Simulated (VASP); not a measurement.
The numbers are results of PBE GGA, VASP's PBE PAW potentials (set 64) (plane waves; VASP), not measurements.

VASP ran on this input.

**INCAR**
```
SYSTEM = Sr(210) slab
PREC = Normal; ENCUT = 400; LREAL = F
LASPH = T
EDIFF = 1E-6; NELM = 100; NELMIN = 4
ALGO = Normal; LMAXMIX = 4
ISMEAR = 1; SIGMA = 0.1
GGA = PE
LWAVE = F; LCHARG = F; LORBIT = 11
LVHAR = T
DIPOL = 0.5 0.5 0.5
LDIPOL = T; IDIPOL = 3
```

**POSCAR**
```
Sr(210) slab
1
    7.3722056989     0.0000000000     0.0000000000
    4.9148034693     5.4949173145     0.0000000000
    0.0000000000     0.0000000000    25.6182412763
Sr
8
Direct
  0.4476675302   0.4476675302   0.3165740889
  0.7495509399   0.7495509399   0.3704563589
  0.0500557016   0.0500557016   0.4202359675
  0.3515573947   0.3515573947   0.4725718617
  0.6484426053   0.6484426053   0.5274281383
  0.9499442984   0.9499442984   0.5797640325
  0.2504490601   0.2504490601   0.6295436411
  0.5523324698   0.5523324698   0.6834259111
```

KPOINTS:
```
Automatic
0
G
5 5 1
```

POTCAR, in this order: Sr_sv (PBE.64 set). Program: vasp_std. Read from the step before: WAVECAR.

Output

**OSZICAR**
```
       N       E                     dE             d eps       ncg     rms          rms(c)
DAV:   1    -0.109874087136E+02   -0.10987E+02   -0.12908E-04  1096   0.300E-02    0.634E-02
DAV:   2    -0.109873773365E+02    0.31377E-04   -0.18033E-04  1056   0.325E-02    0.404E-02
DAV:   3    -0.109873736351E+02    0.37013E-05   -0.21397E-05   912   0.108E-02    0.164E-02
DAV:   4    -0.109873735020E+02    0.13316E-06   -0.12024E-06   784   0.299E-03
   1 F= -.10987374E+02 E0= -.10983649E+02  d E =-.111723E-01
```

**OUTCAR**
```
------------------------ aborting loop because EDIFF is reached ----------------------------------------
  FORCE on cell =-STRESS in cart. coord.  units (eV):
  Direction    XX          YY          ZZ          XY          YZ          ZX
  --------------------------------------------------------------------------------------
  Total       -0.6618211     -1.3142272     -0.1792101      0.3647063      0.1193438      0.2668610
  in kB       -1.0217467     -2.0289582     -0.2766720      0.5630486      0.1842479      0.4119910
  external PRESSURE =      -1.1091257 kB  Pullay stress =       0.0000000 kB
  volume of cell :     1037.79
      direct lattice vectors                 reciprocal lattice vectors
     7.372205699  0.000000000  0.000000000     0.135644614 -0.121324232  0.000000000
     4.914803469  5.494917315  0.000000000     0.000000000  0.181986360  0.000000000
     0.000000000  0.000000000 25.618241276     0.000000000  0.000000000  0.039034686
 POSITION                                       TOTAL-FORCE (eV/Angst)
 -----------------------------------------------------------------------------------
      5.50050      2.45990      8.11007        -0.020312     -0.009084     -0.006791
      9.20974      4.11872      9.49044        -0.018776     -0.008397      0.014752
      0.61503      0.27505     10.76571         0.012274      0.005489      0.015417
      4.31959      1.93178     12.10646        -0.001688     -0.000755      0.017217
      7.96742      3.56314     13.51178         0.001688      0.000755     -0.017217
     11.67197      5.21987     14.85253        -0.012274     -0.005489     -0.015417
      3.07727      1.37620     16.12780         0.018776      0.008397     -0.014752
      6.78651      3.03502     17.50817         0.020312      0.009084      0.006791
 -----------------------------------------------------------------------------------
    total drift:                                0.000000      0.000000      0.000000
  FREE ENERGIE OF THE ION-ELECTRON SYSTEM (eV)
  ---------------------------------------------------
  free  energy   TOTEN  =       -10.9873735020 eV

  energy  without entropy=      -10.9762012289  energy(sigma->0) =      -10.98364941

 total charge

# of ion       s       p       d       tot
------------------------------------------
    1        2.086   5.678   0.091   7.855
    2        2.070   5.700   0.116   7.886
    3        2.065   5.705   0.130   7.900
    4        2.064   5.708   0.136   7.908
    5        2.064   5.708   0.136   7.908
    6        2.065   5.705   0.130   7.900
    7        2.070   5.700   0.116   7.886
    8        2.086   5.678   0.091   7.855
--------------------------------------------------
tot         16.571  45.583   0.944  63.098
```
(Selected blocks of OUTCAR.)

The cell is a thin slab with vacuum, built from Sr (fcc): (210) face.
